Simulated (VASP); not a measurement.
Method: r2SCAN meta-GGA, VASP's PBE PAW potentials (set 64) (plane waves; VASP 6.6.1).

VASP ran on this input.

### INCAR
```
ALGO = Normal
EDIFF = 1E-6
EDIFFG = -0.02
ENCUT = 400
IBRION = 2
ISIF = 3
ISMEAR = 1
LASPH = T
LCHARG = F
LMAXMIX = 6
LMIXTAU = T
LREAL = F
LWAVE = F
METAGGA = R2SCAN
NELM = 100
NSW = 60
PREC = Accurate
SIGMA = 0.1
SYSTEM = PrAg2
```

KPOINTS:
```
Regular mesh
0
Gamma
  7 7 8
```

**POSCAR**
```
PrAg2
1
    4.8041287377     0.0000000000     0.0000000000
   -2.4020643689     4.1604972578    -0.0000000000
   -0.0000000000    -0.0000000000     3.5489308211
Pr Ag
1 2
Direct
  0.0000000000   0.0000000000   0.0000000000
  0.3333330000   0.6666670000   0.5000000000
  0.6666670000   0.3333330000   0.5000000000
```

POTCAR, in this order: Pr_3 Ag (PBE.64 set). Program: vasp_std.

The 4f electrons are frozen in the core of the lanthanide potential, so 4f levels, which can set the real gap, and their magnetism are missing.

Task: Estimate the energy per atom (σ→0), volume per atom, band gap (on the k-mesh).

Result: 
```
Quantity                                                    Result
------------------------  ----------------------------------------
energy per atom (σ→0)                              -24.308 eV/atom
band gap (on the k-mesh)  none (metal, semimetal or under 0.01 eV)
volume per atom                                     23.97 Å^3/atom
```

File OSZICAR:
```
...
DAV:   6    -0.729233193248E+02    0.13740E-04   -0.50734E-05  1812   0.458E-02    0.281E-02
DAV:   7    -0.729233417472E+02   -0.22422E-04   -0.16938E-04  1696   0.997E-02    0.739E-03
DAV:   8    -0.729233740185E+02   -0.32271E-04   -0.16926E-05  1660   0.368E-02    0.477E-03
DAV:   9    -0.729233706859E+02    0.33326E-05   -0.43101E-06  1608   0.148E-02    0.125E-03
DAV:  10    -0.729233765170E+02   -0.58311E-05   -0.81898E-07   816   0.954E-03    0.147E-03
DAV:  11    -0.729233748914E+02    0.16256E-05   -0.11292E-07   824   0.292E-03    0.762E-04
DAV:  12    -0.729233752026E+02   -0.31116E-06   -0.18626E-08   816   0.881E-04
   6 F= -.72923375E+02 E0= -.72923235E+02  d E =-.115571E-02
```

The structure was derived from a PrAg2 entry (P6/mmm) of the Crystallography Open Database, but it is no longer the listed one: the entry's c axis of 6.867 Å collapsed to 3.65 Å on relaxation, while a stayed near 4.77 Å. The entry's cell is therefore doubtful, and the results are for a hypothetical PrAg2 cell, not for the measured compound. Symmetry was kept, so distortions that lower it aren't found. The start is the result of an earlier pass. The electron count is odd and the run is not spin-polarised, which forces a metal.
